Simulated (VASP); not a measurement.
# Cs2LiYCl6 (P1) in VASP: single point with r2SCAN

Aim: the single point of Cs2LiYCl6 with r2SCAN.

Program: VASP 6.6.1. These are calculated values, not measurements. Logs are shortened: lines on timing, memory, paths and dates and some standing lists are left out, and cuts for length are marked.

## Step 1: The cell of the first run

The typed cell holds 10 atoms: a = 7.229 Å, b = 7.400 Å, c = 7.370 Å, α = 60.90°, β = 60.60°, γ = 60.76°.

## Step 2: Single point, r2SCAN

File POSCAR:

```
Cs2LiYCl6
1.0
    0.0010160000      5.1129930000      5.1106330000
    5.2513290000     -0.1012160000      5.2128650000
    5.2293080000      5.1932030000     -0.0791950000
Y Cl Li Cs
1 6 1 2
Direct
    0.0059770000      0.9956480000      0.0079020000
    0.7363510000      0.2563900000      0.2542870000
    0.2343460000      0.7547900000      0.2661490000
    0.2371350000      0.7528600000      0.7556930000
    0.7608080000      0.2528040000      0.7371880000
    0.2504890000      0.2399300000      0.7548670000
    0.7582180000      0.7551720000      0.2518580000
    0.5161490000      0.4933410000      0.5110870000
    0.2465570000      0.2312150000      0.2698290000
    0.7568880000      0.7463640000      0.7582400000
```

File INCAR.step1:

```
PREC     = Accurate       # precision mode
ENCUT    = 520            # plane-wave cutoff, eV
ISMEAR   = 0              # smearing method
SIGMA    = 0.0129         # smearing width, eV
LREAL    = False          # projectors in reciprocal space
LASPH    = True           # aspherical terms in the spheres
NELM     = 100            # most SCF steps
NBANDS   = 48             # bands
GGA      = PE             # functional
ALGO     = Normal         # electronic algorithm
EDIFF    = 1E-4           # SCF threshold, eV
LWAVE    = True           # write WAVECAR
LCHARG   = False          # write CHGCAR
```

File INCAR.step2:

```
PREC     = Accurate       # precision mode
ENCUT    = 520            # plane-wave cutoff, eV
EDIFF    = 1E-6           # SCF threshold, eV
ISMEAR   = 0              # smearing method
SIGMA    = 0.0129         # smearing width, eV
LREAL    = False          # projectors in reciprocal space
LASPH    = True           # aspherical terms in the spheres
NELM     = 100            # most SCF steps
ALGO     = Normal         # electronic algorithm
ISIF     = 2              # what is computed and relaxed
LWAVE    = False          # write WAVECAR
LCHARG   = False          # write CHGCAR
METAGGA  = R2SCAN         # meta-GGA
LMIXTAU  = True         
NBANDS   = 48             # bands
ISTART   = 1
```

File KPOINTS:

```
regular mesh
0
Gamma
  3 3 3
```

Potentials or basis: VASP PAW PBE potentials, release 64 (Y_sv, Cl, Li_sv, Cs_sv).

Command:

```bash
> cat potpaw_PBE.64/Y_sv/POTCAR potpaw_PBE.64/Cl/POTCAR potpaw_PBE.64/Li_sv/POTCAR potpaw_PBE.64/Cs_sv/POTCAR > POTCAR
> cp INCAR.step1 INCAR
> mpirun -np 1 vasp_std > vasp.out
> cp INCAR.step2 INCAR
> mpirun -np 1 vasp_std > vasp.out
```

OUTCAR:

```text
PREC = Accurate
   ENCUT = 520
   EDIFF = 1E-6
   ISMEAR = 0
   LREAL = False
   LASPH = True
   NELM = 100
   ISIF = 2
   METAGGA = R2SCAN
   ISTART = 1

 ion  position               nearest neighbor table
   1  0.006  0.996  0.008-   3 2.54   7 2.54   6 2.54   4 2.60   2 2.66   5 2.69
   2  0.736  0.256  0.254-   8 2.60   1 2.66
   3  0.234  0.755  0.266-   1 2.54
   4  0.237  0.753  0.756-   1 2.60
   5  0.761  0.253  0.737-   8 2.45   1 2.69
   6  0.250  0.240  0.755-   1 2.54
   7  0.758  0.755  0.252-   1 2.54   8 2.63
   8  0.516  0.493  0.511-   5 2.45   2 2.60   7 2.63
   9  0.247  0.231  0.270-
  10  0.757  0.746  0.758-

  LATTYP: Found a triclinic cell.
 ALAT       =     7.3702979184
 B/A-ratio  =     1.4218783948
 C/A-ratio  =     0.9808552676
 COS(alpha) =     0.0002768946
 COS(beta)  =     0.4908546676
 COS(gamma) =     0.7080719525

  Lattice vectors:

 A1 = (  -5.2293080000,  -5.1932030000,   0.0791950000)
 A2 = ( -10.4796210000,   0.0210060000,  -0.0230370000)
 A3 = (  -0.0010160000,  -5.1129930000,  -5.1106330000)

Analysis of symmetry for initial positions (statically):
=====================================================================
 Subroutine PRICEL returns:
 Original cell was already a primitive cell.

 Routine SETGRP: Setting up the symmetry group for a
 triclinic supercell.

 Subroutine GETGRP returns: Found  1 space group operations
 (whereof  1 operations were pure point group operations)
 out of a pool of  2 trial point group operations.

The static configuration has the point symmetry C_1 .

Analysis of symmetry for dynamics (positions and initial velocities):
=====================================================================
 Subroutine PRICEL returns:
 Original cell was already a primitive cell.

 Routine SETGRP: Setting up the symmetry group for a
 triclinic supercell.

 Subroutine GETGRP returns: Found  1 space group operations
 (whereof  1 operations were pure point group operations)
 out of a pool of  2 trial point group operations.

The dynamic configuration has the point symmetry C_1 .

 Subroutine INISYM returns: Found  1 space group operations
 (whereof  1 operations are pure point group operations),
 and found     1 'primitive' translations

----------------------------------------------------------------------------------------

                                     Primitive cell

  volume of cell :     283.5556

  direct lattice vectors                    reciprocal lattice vectors
     0.001016000  5.112993000  5.110633000    -0.095443183  0.097601861  0.098042520
     5.251329000 -0.101216000  5.212865000     0.095027136 -0.094250133  0.094274765
     5.229308000  5.193203000 -0.079195000     0.095821132  0.094628064 -0.094690811

  length of vectors
     7.229195537  7.400044760  7.370297918     0.168070997  0.163710035  0.164628399

  position of ions in fractional coordinates (direct lattice)
     0.005977000  0.995648000  0.007902000
     0.736351000  0.256390000  0.254287000
     0.234346000  0.754790000  0.266149000
     0.237135000  0.752860000  0.755693000
     0.760808000  0.252804000  0.737188000
     0.250489000  0.239930000  0.754867000
     0.758218000  0.755172000  0.251858000
     0.516149000  0.493341000  0.511087000
     0.246557000  0.231215000  0.269829000
     0.756888000  0.746364000  0.758240000

  ion indices of the primitive-cell ions
   primitive index   ion index
                 1           1
                 2           2
                 3           3
                 4           4
                 5           5
                 6           6
                 7           7
                 8           8
                 9           9
                10          10

----------------------------------------------------------------------------------------

 KPOINTS: regular mesh

Automatic generation of k-mesh.
 Grid dimensions read from file:
 generate k-points for:    3    3    3

 Generating k-lattice:

  Cartesian coordinates                     Fractional coordinates (reciprocal lattice)
    -0.031814394  0.032533954  0.032680840     0.333333333  0.000000000 -0.000000000
     0.031675712 -0.031416711  0.031424922     0.000000000  0.333333333  0.000000000
     0.031940377  0.031542688 -0.031563604     0.000000000  0.000000000  0.333333333

  Length of vectors
     0.056023666  0.054570012  0.054876133

  Shift w.r.t. Gamma in fractional coordinates (k-lattice)
     0.000000000  0.000000000  0.000000000

 Subroutine IBZKPT returns following result:
 ===========================================

 Found     14 irreducible k-points:

 Following reciprocal coordinates:
            Coordinates               Weight
  0.000000  0.000000  0.000000      1.000000
  0.333333  0.000000 -0.000000      2.000000
  0.000000  0.333333  0.000000      2.000000
  0.333333  0.333333 -0.000000      2.000000
 -0.333333  0.333333  0.000000      2.000000
 -0.000000 -0.000000  0.333333      2.000000
  0.333333 -0.000000  0.333333      2.000000
 -0.333333 -0.000000  0.333333      2.000000
  0.000000  0.333333  0.333333      2.000000
  0.333333  0.333333  0.333333      2.000000
 -0.333333  0.333333  0.333333      2.000000
 -0.000000 -0.333333  0.333333      2.000000
  0.333333 -0.333333  0.333333      2.000000
 -0.333333 -0.333333  0.333333      2.000000
   k-points           NKPTS =     14   k-points in BZ     NKDIM =     14   number of bands    NBANDS=     48
   number of dos      NEDOS =    301   number of ions     NIONS =     10
   total plane-waves  NPLWV = 169344
   dimension x,y,z NGX =    54 NGY =   56 NGZ =   56
   dimension x,y,z NGXF=   108 NGYF=  112 NGZF=  112
   ions per type =               1   6   1   2
   NGX,Y,Z   is equivalent  to a cutoff of  12.42, 12.58, 12.63 a.u.
   NGXF,Y,Z  is equivalent  to a cutoff of  24.84, 25.16, 25.26 a.u.
 SYSTEM =  unknown system
   PREC   = accura    normal or accurate (medium, high low for compatibility)
   ISTART =      1    job   : 0-new  1-cont  2-samecut
   ICHARG =      0    charge: 1-file 2-atom 10-const
   ISPIN  =      1    spin polarized calculation?
   LNONCOLLINEAR =      F non collinear calculations
   LSORBIT =      F    spin-orbit coupling
   LASPH  =      T    aspherical Exc in radial PAW
   ENCUT  =  520.0 eV  38.22 Ry    6.18 a.u.  13.44 13.76 13.70*2*pi/ulx,y,z
   NELM   =    100;   NELMIN=  2; NELMDL=  0     # of ELM steps
   EDIFF  = 0.1E-05   stopping-criterion for ELM
   LREAL  =      F    real-space projection
[... 7 lines left out ...]
   TEBEG  =    0.0;   TEEND  =   0.0 temperature during run
   PSTRESS=    0.0 pullay stress
   NELECT =      74.0000    total number of electrons
   NUPDOWN=      -1.0000    fix difference up-down
   EMIN   =  10.00;   EMAX   =-10.00  energy-range for DOS
   EFERMI =   0.00;   METHOD = LEGACY
   ISMEAR =     0;   SIGMA  =   0.01  broadening in eV -4-tet -1-fermi 0-gaus
   EFERMI_NEDOS =   21; number of points for ismear=-14 and -15
   IALGO  =     38    algorithm
   IMIX   =      4    mixing-type and parameters
     AMIX     =   0.40;   BMIX     =  1.00
     AMIX_MAG =   1.60;   BMIX_MAG =  1.00
  volume/ion in A,a.u.               =      28.36       191.35
  Fermi-wavevector in a.u.,A,eV,Ry     =   1.046179  1.976992 14.891447  1.094490
  Thomas-Fermi vector in A             =   2.181006
   LORBIT       =      0    0 simple, 1 ext, 2 COOP (PROOUT), +10 PAW based schemes
   METAGGA = R2SCAN    functional components
   LHFCALC =     F    Hartree Fock is set to
   AEXX    =    0.0000 exact exchange contribution
   IVDW    =     0    specifies the selected vdW correction
   LEPSILON=     F    determine dielectric tensor
   LRPA    =     F    only Hartree local field effects (RPA)
 non-spin polarized calculation
 Gauss-broadening in eV      SIGMA  =   0.01
  energy-cutoff  :      520.00
  volume of cell :      283.56
 maximum number of plane-waves:      7649
 NGX is ok and might be reduce to    54
   NGX = 27   NGY = 27   NGZ = 27

 number of electron      74.0000001 magnetization

 Free energy of the ion-electron system (eV)
  ---------------------------------------------------
  ext. energy  EPLUGINS =         0.00000000
  ---------------------------------------------------
  free energy    TOTEN  =      -133.33559915 eV

  energy without entropy =     -133.33559915  energy(sigma->0) =     -133.33559915

 E-fermi :  -0.4975     XC(G=0):  -8.7870

 val. band max:       -0.5793675407   @ k =   0.0000   0.0000   0.0000
 cond. band min:       4.9530290279   @ k =   0.0000   0.0000   0.0000
 fundamental gap:      5.5323965686
 Fermi energy:        -0.4975126606

 k-point     1 :       0.0000    0.0000    0.0000
  band No.  band energies     occupation
      1     -45.8218      2.00000
      2     -42.2304      2.00000
      3     -21.7212      2.00000
      4     -21.6796      2.00000
      5     -21.6563      2.00000
      6     -19.8466      2.00000
[... 40 lines left out ...]
     47       7.9106      0.00000
     48       8.0127      0.00000

 k-point     2 :       0.3333    0.0000   -0.0000
  band No.  band energies     occupation
      1     -45.8218      2.00000
      2     -42.2304      2.00000
      3     -21.7214      2.00000
      4     -21.6797      2.00000
      5     -21.6564      2.00000
      6     -19.8407      2.00000
[... 40 lines left out ...]
     47       7.9267      0.00000
     48       7.9774      0.00000

 k-point     3 :       0.0000    0.3333    0.0000
  band No.  band energies     occupation
      1     -45.8218      2.00000
      2     -42.2304      2.00000
      3     -21.7213      2.00000
      4     -21.6797      2.00000
      5     -21.6565      2.00000
      6     -19.8411      2.00000
[... 40 lines left out ...]
     47       7.8677      0.00000
     48       7.9545      0.00000

 k-point     4 :       0.3333    0.3333   -0.0000
  band No.  band energies     occupation
      1     -45.8218      2.00000
      2     -42.2304      2.00000
      3     -21.7217      2.00000
      4     -21.6797      2.00000
      5     -21.6564      2.00000
      6     -19.8399      2.00000
[... 448 lines left out ...]
     47       8.3023      0.00000
     48       8.4573      0.00000

 k-point    13 :       0.3333   -0.3333    0.3333
  band No.  band energies     occupation
      1     -45.8218      2.00000
      2     -42.2304      2.00000
      3     -21.7214      2.00000
      4     -21.6800      2.00000
      5     -21.6565      2.00000
      6     -19.8379      2.00000
[... 40 lines left out ...]
     47       8.3993      0.00000
     48       8.4568      0.00000

 k-point    14 :      -0.3333   -0.3333    0.3333
  band No.  band energies     occupation
      1     -45.8218      2.00000
      2     -42.2304      2.00000
      3     -21.7216      2.00000
      4     -21.6799      2.00000
      5     -21.6564      2.00000
      6     -19.8378      2.00000
[... 40 lines left out ...]
     47       8.3238      0.00000
     48       8.4635      0.00000

------------------------ aborting loop because EDIFF is reached ----------------------------------------

  FORCE on cell =-STRESS in cart. coord.  units (eV):
  Direction    XX          YY          ZZ          XY          YZ          ZX
  --------------------------------------------------------------------------------------
  -------------------------------------------------------------------------------------
  Total        0.9451766      1.9865027      3.8503677      0.1772302      1.1448034     -0.1492570
  in kB        5.3405412     11.2243573     21.7557736      1.0014059      6.4684949     -0.8433485
  external PRESSURE =      12.7735574 kB  Pullay stress =       0.0000000 kB

 VOLUME and BASIS-vectors are now :
 -----------------------------------------------------------------------------
  energy-cutoff  :      520.00
  volume of cell :      283.56
      direct lattice vectors                 reciprocal lattice vectors
     0.001016000  5.112993000  5.110633000    -0.095443183  0.097601861  0.098042520
     5.251329000 -0.101216000  5.212865000     0.095027136 -0.094250133  0.094274765
     5.229308000  5.193203000 -0.079195000     0.095821132  0.094628064 -0.094690811

 POSITION                                       TOTAL-FORCE (eV/Angst)
 -----------------------------------------------------------------------------------
      5.26980     -0.02918      5.22010         0.264287     -0.609058      0.052121
      2.67688      5.05957      5.07961         0.003702      0.004908      0.083532
      5.35566      2.50398      5.11120        -0.096737      0.651935      0.122324
      7.90551      5.06074      5.07662        -0.384250      0.196621      0.055670
      5.18331      7.69279      5.14766         0.149681      0.012450     -0.148554
      5.20764      5.17664      2.47110         0.075407      0.105298      0.673230
      5.28347      5.10828      7.79164         0.011890     -0.123389     -0.864916
      5.26385      5.24331      5.16909        -0.037772     -0.082980     -0.040656
      2.62546      2.63852      2.44399         0.016309     -0.079775      0.166818
      7.88524      7.73211      7.69882        -0.002517     -0.076009     -0.099569
 -----------------------------------------------------------------------------------
    total drift:                               -0.011678     -0.034129     -0.000444

  FREE ENERGIE OF THE ION-ELECTRON SYSTEM (eV)
  ---------------------------------------------------
  free  energy   TOTEN  =      -133.3355991451 eV

  energy  without entropy=     -133.3355991451  energy(sigma->0) =     -133.33559915
```

Wall time 31 min (1 thread of AMD EPYC 7R43 (Zen 3), shared host); peak memory 0.5 GiB.

What came out:

| Quantity | Value |
| --- | --- |
| Free energy | -133.3356 eV |
| Largest force | 0.874 eV/Å |
| Band gap on the k mesh | 5.53 eV |

Forces in eV/Å, atoms in the order of the input:
```
Y    0.264 -0.609  0.052
Cl   0.004  0.005  0.084
Cl  -0.097  0.652  0.122
Cl  -0.384  0.197  0.056
Cl   0.150  0.012 -0.149
Cl   0.075  0.105  0.673
Cl   0.012 -0.123 -0.865
Li  -0.038 -0.083 -0.041
Cs   0.016 -0.080  0.167
Cs  -0.003 -0.076 -0.100
```

Caveat: the cutoff is under 1.25 times the usual one of these potentials, so pressure, stress and relaxed cells hold a basis-set (Pulay) error; the PAW data sets were made with another functional, which shifts forces and pressure a little; spin-orbit coupling is left out, which moves the levels of the heavy elements; an odd mesh through Γ misses points on the zone boundary, where band edges can lie.
